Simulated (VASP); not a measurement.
These are TPSS meta-GGA, VASP's PBE PAW potentials (set 64) (plane waves; VASP) values and carry that method's errors.

A VASP calculation is set up with these files.

**INCAR**
```
! general
SYSTEM =ZnF2
PREC   =Accurate
ENCUT  =520
LREAL  =F
LASPH  =T

! electronic loop
EDIFF  =1E-7
NELM   =100   ! most electronic steps
ALGO   =Normal   ! blocked Davidson
LMAXMIX=4   ! l cut-off of mixed one-centre charges
LMIXTAU=T

! smearing
ISMEAR =-5

! functional
METAGGA=TPSS

! ions
ISIF   =2

! output
LWAVE  =F
LCHARG =F
LORBIT =11   ! lm-projected
NEDOS  =601   ! DOS grid

! other
LEFG   =T
```

### KPOINTS_OPT
```
k-points along high-symmetry lines
6
Line-mode
Reciprocal
  0.000000   0.000000   0.000000 ! GAMMA
  0.000000   0.500000   0.000000 ! X

  0.000000   0.500000   0.000000 ! X
  0.500000   0.500000   0.000000 ! M

  0.500000   0.500000   0.000000 ! M
  0.000000   0.000000   0.000000 ! GAMMA

  0.000000   0.000000   0.000000 ! GAMMA
  0.000000   0.000000   0.500000 ! Z

  0.000000   0.000000   0.500000 ! Z
  0.000000   0.500000   0.500000 ! R

  0.000000   0.500000   0.500000 ! R
  0.500000   0.500000   0.500000 ! A

  0.500000   0.500000   0.500000 ! A
  0.000000   0.000000   0.500000 ! Z

  0.000000   0.500000   0.000000 ! X
  0.000000   0.500000   0.500000 ! R

  0.500000   0.500000   0.000000 ! M
  0.500000   0.500000   0.500000 ! A
```

File POSCAR:
```
ZnF2
1
    4.7473797106     0.0000000000     0.0000000000
    0.0000000000     4.7473797106     0.0000000000
    0.0000000000     0.0000000000     3.1580222939
Zn F
2 4
Direct
  0.0000000000   0.0000000000   0.0000000000
  0.5000000000   0.5000000000   0.5000000000
  0.3040277439   0.3040277439   0.0000000000
  0.8040277439   0.1959722561   0.5000000000
  0.1959722561   0.8040277439   0.5000000000
  0.6959722561   0.6959722561   0.0000000000
```

### KPOINTS
```
Automatic mesh
0
gamma
5 5 8
0 0 0
```

POTCAR, in this order: Zn F (PBE.64 set). Program: vasp_std.

What VASP printed:

OUTCAR:
```
 ion  position               nearest neighbor table
   1  0.000  0.000  0.000-   3 2.04   6 2.04   5 2.06   4 2.06   4 2.06   5 2.06
   2  0.500  0.500  0.500-   4 2.04   5 2.04   3 2.06   6 2.06   3 2.06   6 2.06
   3  0.304  0.304  0.000-   1 2.04   2 2.06   2 2.06
   4  0.804  0.196  0.500-   2 2.04   1 2.06   1 2.06
   5  0.196  0.804  0.500-   2 2.04   1 2.06   1 2.06
   6  0.696  0.696  0.000-   1 2.04   2 2.06   2 2.06
  LATTYP: Found a simple tetragonal cell.
 ALAT       =     4.7473797106
 C/A-ratio  =     0.6652137571
 Subroutine PRICEL returns:
 Original cell was already a primitive cell.
 Subroutine GETGRP returns: Found 16 space group operations
The static configuration has the point symmetry D_2h.
 The point group associated with its full space group is D_4h.
The dynamic configuration has the point symmetry D_2h.
 Subroutine INISYM returns: Found 16 space group operations
 Subroutine IBZKPT returns following result:
 Found     30 irreducible k-points:

 Following reciprocal coordinates:
            Coordinates               Weight
  0.000000  0.000000  0.000000      1.000000
  0.200000  0.000000  0.000000      4.000000
  0.400000  0.000000  0.000000      4.000000
...
```

**OSZICAR**
```
       N       E                     dE             d eps       ncg     rms          rms(c)
DAV:   1     0.604280108954E+03    0.60428E+03   -0.28208E+04  1860   0.234E+03
DAV:   2     0.325424651476E+02   -0.57174E+03   -0.54974E+03  2097   0.563E+02
DAV:   3    -0.394967557530E+02   -0.72039E+02   -0.71553E+02  2231   0.217E+02
DAV:   4    -0.412131254863E+02   -0.17164E+01   -0.17148E+01  2140   0.366E+01
DAV:   5    -0.412309277340E+02   -0.17802E-01   -0.17801E-01  2196   0.349E+00    0.136E+01
DAV:   6    -0.497436024473E+02   -0.85127E+01   -0.11910E+02  1860   0.129E+02    0.106E+01
DAV:   7    -0.499732914972E+02   -0.22969E+00   -0.22515E+00  2662   0.241E+01    0.759E+00
DAV:   8    -0.501135710457E+02   -0.14028E+00   -0.91727E+00  2837   0.322E+01    0.474E+00
DAV:   9    -0.495047892043E+02    0.60878E+00   -0.12722E+00  1911   0.107E+01    0.247E+00
DAV:  10    -0.498909318221E+02   -0.38614E+00   -0.98600E-01  1867   0.918E+00    0.571E-01
DAV:  11    -0.499387263725E+02   -0.47795E-01   -0.18864E-01  2082   0.514E+00    0.785E-01
DAV:  12    -0.499521072265E+02   -0.13381E-01   -0.32355E-02  2227   0.172E+00    0.234E-01
DAV:  13    -0.499190926247E+02    0.33015E-01   -0.22119E-02  1909   0.154E+00    0.201E-01
DAV:  14    -0.499520093469E+02   -0.32917E-01   -0.44043E-03  2102   0.950E-01    0.174E-01
DAV:  15    -0.499527616008E+02   -0.75225E-03   -0.57496E-04  2259   0.235E-01    0.105E-01
DAV:  16    -0.499541244389E+02   -0.13628E-02   -0.14677E-03  2048   0.422E-01    0.130E-02
DAV:  17    -0.499542120236E+02   -0.87585E-04   -0.56414E-05  2153   0.989E-02    0.338E-03
DAV:  18    -0.499542141350E+02   -0.21114E-05   -0.76797E-06  2035   0.264E-02    0.817E-03
DAV:  19    -0.499542189183E+02   -0.47833E-05   -0.59573E-06  2126   0.216E-02    0.133E-03
DAV:  20    -0.499542195680E+02   -0.64967E-06   -0.70657E-07  2147   0.117E-02    0.706E-04
DAV:  21    -0.499542196107E+02   -0.42675E-07   -0.33328E-08  1266   0.196E-03
   1 F= -.49954220E+02 E0= -.49954220E+02  d E =0.000000E+00
       N       E                     dE             ncg
       N       E                     dE             ncg
```

**OUTCAR**
```
------------------------ aborting loop because EDIFF is reached ----------------------------------------
  FORCE on cell =-STRESS in cart. coord.  units (eV):
  Direction    XX          YY          ZZ          XY          YZ          ZX
  --------------------------------------------------------------------------------------
  Total        0.0886467      0.0886467      0.0843276     -0.0000000      0.0000000      0.0000000
  in kB        1.9954911      1.9954911      1.8982659     -0.0000000      0.0000000      0.0000000
  external PRESSURE =       1.9630827 kB  Pullay stress =       0.0000000 kB
  volume of cell :       71.17
      direct lattice vectors                 reciprocal lattice vectors
     4.747379711  0.000000000  0.000000000     0.210642515  0.000000000  0.000000000
     0.000000000  4.747379711  0.000000000     0.000000000  0.210642515  0.000000000
     0.000000000  0.000000000  3.158022294     0.000000000  0.000000000  0.316653876
 POSITION                                       TOTAL-FORCE (eV/Angst)
 -----------------------------------------------------------------------------------
      0.00000      0.00000      0.00000         0.000000     -0.000000      0.000000
      2.37369      2.37369      1.57901         0.000000     -0.000000      0.000000
      1.44334      1.44334      0.00000         0.003060      0.003060     -0.000000
      3.81702      0.93035      1.57901         0.003060     -0.003060      0.000000
      0.93035      3.81702      1.57901        -0.003060      0.003060      0.000000
      3.30404      3.30404      0.00000        -0.003060     -0.003060      0.000000
 -----------------------------------------------------------------------------------
    total drift:                                0.000000      0.000000     -0.000000
  FREE ENERGIE OF THE ION-ELECTRON SYSTEM (eV)
  ---------------------------------------------------
  free  energy   TOTEN  =       -49.9542196107 eV

  energy  without entropy=      -49.9542196107  energy(sigma->0) =      -49.95421961

 total charge

# of ion       s       p       d       tot
------------------------------------------
    1        0.317   0.340   9.969  10.626
    2        0.317   0.340   9.969  10.626
    3        1.703   4.356   0.000   6.059
    4        1.703   4.356   0.000   6.059
    5        1.703   4.356   0.000   6.059
    6        1.703   4.356   0.000   6.059
--------------------------------------------------
tot          7.447  18.103  19.937  45.487

 Electric field gradients after diagonalization (V/A^2)
 (convention: |V_zz| > |V_xx| > |V_yy|)
----------------------------------------------------------------------
 ion       V_xx      V_yy      V_zz     asymmetry (V_yy - V_xx)/ V_zz
----------------------------------------------------------------------
   1     -14.363    -5.210    19.573       0.468
   2     -14.363    -5.210    19.573       0.468
   3      64.784    27.586   -92.370       0.403
   4      64.784    27.586   -92.370       0.403
   5      64.784    27.586   -92.370       0.403
   6      64.784    27.586   -92.370       0.403
```
(Selected blocks of OUTCAR.)

The compound is ZnF2 in the rutile structure. It was relaxed first.
